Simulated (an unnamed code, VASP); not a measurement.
# AlBP2 in two plane-wave programs, part 2 of 2

Wanted: the spread between two codes on one cell, functional and k mesh. The cell is generated by rule, not measured, and may not be a known phase. The cell is taken from a series of runs on this material, whose earlier steps may have relaxed, scaled, displaced or heated it; both programs get it as it stands.

VASP 6.6.1 and the unnamed code.

So far: The structure; the unnamed code: relaxation of cell and atoms, PBEsol, pair 1; VASP: relaxation of cell and atoms, PBEsol, pair 1; Side by side.

The structure was built from a prototype and need not be the compound's stable phase.

## 5. The unnamed code: relaxation of cell and atoms, PBEsol, pair 2

Level of this step: the unnamed code beside VASP: Kohn-Sham DFT, plane waves, PBEsol (unnamed code).

The relaxed volume is the usual yardstick between codes: in a stiff, nearly cubic crystal its relative difference is about their pressure difference at one cell divided by the bulk modulus.

The cell is taken from a series of runs on this material, whose earlier steps may have relaxed, scaled, displaced or heated it; both programs get it as it stands.

input.yaml

```yaml
crystal:
  lattice:
    - [3.4942715679, 2.9355e-06, 0.0]
    - [-1.7471383262, 3.0261264778, 0.0]
    - [0.0, 0.0, 5.9899360317]
  atoms:
    - { symbol: Al, position: [0.6666666667, 0.3333333333, 0.5063055596] }
    - { symbol: B, position: [0.3333333333, 0.6666666667, 0.0049029271] }
    - { symbol: P, position: [0.6666666667, 0.3333333333, 0.9032284421] }
    - { symbol: P, position: [0.3333333333, 0.6666666667, 0.3355630712] }
kpoints:
  mp_grid: { grid: [12, 12, 6] }
hamiltonian:
  xc: pbesol
  pseudopotentials: { kind: nc }
scf:
  occupations: { method: gaussian, width: 0.02 }
output:
  forces: true
  stress: true
  eigenvalues: true
relax:
  adjacent_minimum: "off"
  f_tol: 0.005
  max_steps: 80
  cell: { stress_tol: 0.05 }
```

Run with:

```console
dft run input.yaml --threads 4 --pin off --max-ram 7168MiB --backend cpu --events-out ev --progress --plain --runs-dir out
```

Numbers of over 12 decimals in the logs are rounded to 6 here.

What it wrote:

```text
[...]
Crystal: 4 atoms, lattice volume = 63.338 Å³
Basis set: ecut = 1034.032677 eV, 4729 PW (Γ), exchange–correlation on 80×80×128 points (8 copies of the dense FFT grid, shifted against one another)
Bands: 12, of which v1, the nominal top of the filled ones, is band 8 counted from 1 (7 counted from 0)
Symmetry: 6 space group operations
[...]
cell:  # Å, volume = 63.0827 Å³
    - [3.487261, 2.929628925719896e-6, -1.0076688383814027e-19]
    - [-1.743633, 3.020055, -1.1061094756787526e-19]
    - [-1.7273593110923266e-19, -3.1867341731102524e-19, 5.989775]
  atoms:
    - { symbol: Al, position: [0.666667, 0.333333, 0.506829] }
    - { symbol: B, position: [0.333333, 0.666667, 0.00498248] }
    - { symbol: P, position: [0.666667, 0.333333, 0.903159] }
    - { symbol: P, position: [0.333333, 0.666667, 0.335030] }
[key lines of the parts left out:]
SCF converged after 5 iterations
Free energy (F): -520.506994 eV
Fermi energy:    7.821641 eV
P = ⅓ Tr σ = -0.0004 GPa (-0.004 kbar)
```

Run time: 33 s. Hardware: 4 threads of Arm Neoverse V2, shared host; peak memory 0.58 GiB.

## 6. VASP: relaxation of cell and atoms, PBEsol, pair 2

The same cell, functional, mesh and smearing now go to VASP, with its own data sets.

INCAR

```
SYSTEM = AlBP2
PREC = Accurate
ENCUT = 500
EDIFF = 1E-07
NELM = 120
ISMEAR = 0
SIGMA = 0.02
LREAL = .FALSE.
ALGO = Normal
GGA = PS
NBANDS = 14
LORBIT = 11
LWAVE = .FALSE.
LCHARG = .FALSE.
ISIF = 3
IBRION = 2
NSW = 80
EDIFFG = -0.005
LASPH = .TRUE.
GGA_COMPAT = .FALSE.
NELMIN = 4
EFERMI = MIDGAP
KPAR = 2
```

POSCAR

```
AlBP2
1.0
    3.4942720000      0.0000030000      0.0000000000
   -1.7471380000      3.0261260000      0.0000000000
    0.0000000000      0.0000000000      5.9899360000
Al B P
1 1 2
Direct
    0.6666666263      0.3333334435      0.5063055766
    0.3333332527      0.6666668870      0.0049028904
    0.6666666263      0.3333334435      0.9032285153
    0.3333332527      0.6666668870      0.3355630177
```

KPOINTS

```
Automatic mesh
0
Gamma
12 12 6
0 0 0
```

The projector-augmented-wave data sets are Al, B and P (PBE family, release 64).

Run with:

```console
mpirun -np 2 vasp_std
```

What it wrote:

```text
[banner, memory and clock lines left out]
running    2 mpi-ranks, on    1 nodes
[...]
[... a notice as in an earlier step ...]

 LDA part: xc-table for (Slater+PW92), standard interpolation
 POSCAR, INCAR and KPOINTS ok, starting setup
[...]
entering main loop
       N       E                     dE             d eps       ncg     rms          rms(c)
DAV:   1     0.358288394890E+02    0.35829E+02   -0.63052E+03  2800   0.935E+02
DAV:   2    -0.214577729527E+02   -0.57287E+02   -0.52340E+02  3904   0.148E+02
DAV:   3    -0.242367628249E+02   -0.27790E+01   -0.27555E+01  3790   0.329E+01
DAV:   4    -0.242694580077E+02   -0.32695E-01   -0.32682E-01  3388   0.428E+00
[...]
DAV:  12    -0.234353585195E+02   -0.52700E-05   -0.11005E-05  3640   0.237E-02    0.126E-02
DAV:  13    -0.234353610488E+02   -0.25293E-05   -0.45189E-06  3496   0.152E-02    0.379E-03
DAV:  14    -0.234353610617E+02   -0.12984E-07   -0.22892E-07  3406   0.336E-03
   1 F= -.23435361E+02 E0= -.23435361E+02  d E =-.234354E+02
[... from here on, the cycles between the ionic steps are left out ...]
   2 F= -.23435744E+02 E0= -.23435744E+02  d E =-.382636E-03
   3 F= -.23435746E+02 E0= -.23435746E+02  d E =-.385297E-03
   4 F= -.23435831E+02 E0= -.23435831E+02  d E =-.850301E-04
   5 F= -.23435833E+02 E0= -.23435833E+02  d E =-.871034E-04
[...]
reached required accuracy - stopping structural energy minimisation
```

Hardware: 2 MPI ranks of Intel Xeon Platinum 8259CL at 2.50GHz (Skylake/Cascade Lake), shared host.

Parts of OUTCAR (step 6):

```text
  Total        0.0041800      0.0041800     -0.0031276      0.0000000      0.0000000      0.0000000
  in kB        0.1060821      0.1060820     -0.0793719      0.0000000      0.0000000      0.0000000
  external PRESSURE =       0.0442641 kB  Pullay stress =       0.0000000 kB

 POSITION                                       TOTAL-FORCE (eV/Angst)
 -----------------------------------------------------------------------------------
      1.74377      1.00677      3.03792        -0.000000      0.000000      0.002110
     -0.00000      2.01353      0.03008        -0.000000      0.000000     -0.002985
      1.74377      1.00677      5.41336         0.000000      0.000000      0.003662
     -0.00000      2.01353      2.00724         0.000000     -0.000000     -0.002788
 -----------------------------------------------------------------------------------
    total drift:                                0.000271     -0.000285      0.000005

  FREE ENERGIE OF THE ION-ELECTRON SYSTEM (eV)
  ---------------------------------------------------
  free  energy   TOTEN  =       -23.4358334624 eV

  energy  without entropy=      -23.4358334624  energy(sigma->0) =      -23.43583346

[... 2 parts as in an earlier step ...]

[... 2 further parts left out ...]
[key lines of the parts left out:]
E-fermi :   6.8629
```

## 7. Side by side

Both answers:

```csv
quantity,unnamed code,VASP,difference
volume (Å³),63.08,63.13,-0.08 %
"edge a after relaxation, in the typed setting (Å)",3.487,3.487,-0.01 %
"edge c after relaxation, in the typed setting (Å)",5.990,5.994,-0.06 %
```

## 8. The unnamed code: zone-centre phonons, PBEsol

Second derivatives magnify differences that forces hide, and they need a tight electronic threshold.

The cell is taken from a series of runs on this material, whose earlier steps may have relaxed, scaled, displaced or heated it; both programs get it as it stands.

input.yaml

```yaml
crystal:
  lattice:
    - [3.4872035815, 2.9296e-06, 0.0]
    - [-1.7436043278, 3.0200054249, 0.0]
    - [0.0, 0.0, 5.9898400122]
  atoms:
    - { symbol: Al, position: [0.6666666667, 0.3333333333, 0.5068462916] }
    - { symbol: B, position: [0.3333333333, 0.6666666667, 0.0049608715] }
    - { symbol: P, position: [0.6666666667, 0.3333333333, 0.9031568127] }
    - { symbol: P, position: [0.3333333333, 0.6666666667, 0.3350360242] }
kpoints:
  mp_grid: { grid: [12, 12, 6] }
hamiltonian:
  xc: pbesol
  pseudopotentials: { kind: nc }
scf:
  occupations: { method: fixed }
output:
  eigenvalues: true
phonons:
  method: dfpt
  qmesh: [2, 2, 1]
  temperatures: { t_max: 1000, t_step: 50 }
  qpath:
    path:
      - [[0.0, 0.0, 0.0], [0.5, 0.0, 0.0], [0.33333333, 0.33333333, 0.0], [0.0, 0.0, 0.0], [0.0, 0.0, 0.5], [0.5, 0.0, 0.5], [0.33333333, 0.33333333, 0.5], [0.0, 0.0, 0.5]]
      - [[0.5, 0.0, 0.5], [0.5, 0.0, 0.0]]
      - [[0.33333333, 0.33333333, 0.5], [0.33333333, 0.33333333, 0.0]]
    npoints: 10
  non_analytic_term:
    high_frequency_dielectric_tensor: [[9.8687, 0.0, 0.0], [0.0, 9.8687, 0.0], [0.0, 0.0, 10.58]]
    born_effective_charges:
      - { species: Al, tensor: [[1.8346, 0.0, 0.0], [0.0, 1.8346, 0.0], [0.0, 0.0, 2.1873]] }
      - { species: B, tensor: [[0.5746, 0.0, 0.0], [0.0, 0.5746, 0.0], [0.0, 0.0, 0.6686]] }
      - { species: P, tensor: [[-0.7437, 0.0, 0.0], [0.0, -0.7437, 0.0], [0.0, 0.0, -0.5315]] }
      - { species: P, tensor: [[-1.6654, 0.0, 0.0], [0.0, -1.6654, 0.0], [0.0, 0.0, -2.3244]] }
    source: "zone-centre run at this cell"
```

Run with:

```console
dft run input.yaml --threads 4 --pin off --max-ram 7168MiB --backend cpu --events-out ev --progress --plain --runs-dir out
```

What it wrote:

```text
[...]
largest difference from the sums on the solved wave vectors: F 1.11e-1 eV, S 1.76e-4 and C_V 6.45e-5 eV/K
  zero-point energy: 0.281621 eV/cell   skipped modes (ω ≤ 0): 3   left out of the sums: 5.68e-5 of the cell's modes: C_V's classical limit lies that fraction below 3 k_B per atom; for a crystal, a wire or a layer, F and S can be off by more, and a phonons.interpolated_qmesh denser along its periods is the remedy for the sampling
[key lines of the parts left out:]
SCF converged after 11 iterations
Free energy (F): -520.506994 eV
Fermi energy:    7.665254 eV
```

Elapsed: 4.5 min, on 4 threads of Arm Neoverse V2, shared host; peak memory 2.5 GiB.

## 9. VASP: zone-centre phonons, PBEsol

The same cell, functional and mesh now go to VASP, with its own data sets.

INCAR

```
SYSTEM = AlBP2
PREC = Accurate
ENCUT = 500
EDIFF = 1E-08
NELM = 120
ISMEAR = 0
SIGMA = 0.01
LREAL = .FALSE.
ALGO = Normal
GGA = PS
NBANDS = 14
LORBIT = 11
LWAVE = .FALSE.
LCHARG = .FALSE.
ISIF = 2
IBRION = 8
LASPH = .TRUE.
GGA_COMPAT = .FALSE.
EFERMI = MIDGAP
KPAR = 2
```

POSCAR

```
AlBP2
1.0
    3.4872035815      0.0000029296      0.0000000000
   -1.7436043278      3.0200054249      0.0000000000
    0.0000000000      0.0000000000      5.9898400122
Al B P
1 1 2
Direct
    0.6666666667      0.3333333333      0.5068462916
    0.3333333333      0.6666666667      0.0049608715
    0.6666666667      0.3333333333      0.9031568127
    0.3333333333      0.6666666667      0.3350360242
```

KPOINTS is that of step 6.

Run with:

```console
mpirun -np 2 vasp_std
```

What it wrote:

```text
[... set-up lines as in an earlier step ...]
 entering main loop
       N       E                     dE             d eps       ncg     rms          rms(c)
DAV:   1     0.348651561791E+02    0.34865E+02   -0.63108E+03  2800   0.936E+02
DAV:   2    -0.214749539465E+02   -0.56340E+02   -0.51311E+02  3832   0.147E+02
DAV:   3    -0.242484489682E+02   -0.27735E+01   -0.27476E+01  3808   0.329E+01
DAV:   4    -0.242810306887E+02   -0.32582E-01   -0.32569E-01  3344   0.429E+00
[...]
DAV:  15    -0.234357393357E+02   -0.44050E-07   -0.54366E-08  3598   0.157E-03    0.473E-04
DAV:  16    -0.234357393513E+02   -0.15675E-07   -0.58203E-09  2012   0.537E-04    0.218E-04
DAV:  17    -0.234357393524E+02   -0.10402E-08   -0.11605E-09  1754   0.269E-04
   1 F= -.23435739E+02 E0= -.23435739E+02  d E =-.102292-115
 Linear response reoptimize wavefunctions to high precision
DAV:   1    -0.234357393500E+02    0.23618E-08   -0.22031E-10  2054   0.111E-04
DAV:   2    -0.234357393501E+02   -0.43201E-10   -0.39248E-11  1622   0.479E-05
 Linear response DOF=           8
 Linear response progress:
[...]
RMM:  11    -0.480601366490E-01    0.30774E-07    0.34700E-08 22497   0.144E-05    0.478E-06
RMM:  12    -0.480601515770E-01   -0.14928E-07   -0.88828E-10 21652   0.887E-06    0.177E-06
RMM:  13    -0.480601518277E-01   -0.25063E-09    0.77314E-09 13911   0.710E-06    0.157E-07
 first order change of Fermi-energy  -0.54325E+00
 force on displaced ion       4 direction 1 : -12.785  -0.000  -0.000
 Linear response progress:
  Degree of freedom:   8/  8
       N       E                     dE             d eps       ncg     rms          rms(c)
RMM:   1    -0.690666231411E-01   -0.69067E-01    0.47160E-02  6194   0.163E+00
RMM:   2    -0.649567244530E-01    0.41099E-02   -0.28093E-03  4370   0.336E-01    0.184E-01
RMM:   3    -0.647631472905E-01    0.19358E-03   -0.14038E-03  4414   0.146E-01    0.816E-02
RMM:   4    -0.649393267386E-01   -0.17618E-03   -0.10471E-04  4714   0.461E-02    0.354E-02
[...]
RMM:  10    -0.650718942103E-01   -0.12637E-06   -0.42799E-09  5097   0.704E-05    0.316E-05
RMM:  11    -0.650719432818E-01   -0.49071E-07   -0.15185E-08  5154   0.256E-05    0.743E-06
RMM:  12    -0.650719397851E-01    0.34966E-08    0.70113E-09  4996   0.141E-05    0.304E-06
 first order change of Fermi-energy  -0.10890E+01
 force on displaced ion       4 direction 3 :  -0.000  -0.000 -19.290
 Linear response finished
```

OUTCAR, selected parts (step 9):

```text
  Total        0.0330320      0.0330320      0.0661336      0.0000000      0.0000000     -0.0000000
  in kB        0.8389680      0.8389680      1.6797019      0.0000000      0.0000000     -0.0000000
  external PRESSURE =       1.1192126 kB  Pullay stress =       0.0000000 kB

 POSITION                                       TOTAL-FORCE (eV/Angst)
 -----------------------------------------------------------------------------------
      1.74360      1.00667      3.03593         0.000000     -0.000000      0.007814
     -0.00000      2.01334      0.02971        -0.000000      0.000000      0.000364
      1.74360      1.00667      5.40976         0.000000     -0.000000      0.010295
     -0.00000      2.01334      2.00681         0.000000     -0.000000     -0.018473
 -----------------------------------------------------------------------------------
    total drift:                               -0.000000     -0.000000      0.000047

[... 1 part as in an earlier step ...]

[... 1 further part left out ...]
```

## 10. Comparison

What differs besides the data sets and the points named for the pairs above, as far as they apply: VASP's run holds the zone centre alone. Total energies have different zeros and are not compared.

Both answers:

```csv
quantity,unnamed code,VASP,difference
optical mode 1 to 2 (cm⁻¹),120.2,119.7,+0.48 %
optical mode 3 (cm⁻¹),434.1,434.5,-0.08 %
optical mode 4 to 5 (cm⁻¹),481.4,480.1,+0.28 %
optical mode 6 (cm⁻¹),483.5,483.3,+0.03 %
optical mode 7 to 8 (cm⁻¹),583.0,581.9,+0.18 %
optical mode 9 (cm⁻¹),695.0,694.4,+0.09 %
```

Modes are paired by rising frequency, not by their patterns, so a pair may set unlike modes beside each other; they are those without the splitting of longitudinal modes.

## 11. Outcome

```
difference in volume (relaxation of cell and atoms, PBEsol, pair 1)                                                  : -0.087 %
difference in volume (relaxation of cell and atoms, PBEsol, pair 2)                                                  : -0.078 %
r.m.s. difference of the optical zone-centre modes, each program's sorted by frequency (zone-centre phonons, PBEsol) : 0.89 cm⁻¹
```

In words: The difference in volume is -0.087 % (relaxation of cell and atoms, PBEsol, pair 1), within the 1.2 % picked in this series as the mark of a large difference, as far as the stopping tolerances let one tell. 1 further pair of this series is not shown here. Such differences can come from data sets, numerical settings and the points named under the comparisons, not from the functional's error against experiment.

[Lines on the potential files, build, host, timing and source positions are cut from VASP's logs without a mark.]

[Logs are printed without paths, hosts, clocks, repeated set-up lines and the standing remarks that a program may print on its own settings, such as how far it seeks lower states.]

[Hosts, paths, dates, database ids (printed as entryN), source tags and the programs' standing remarks are cut or masked in the printed files.]

[VASP runs that did not converge can be left out without a line of their own.]
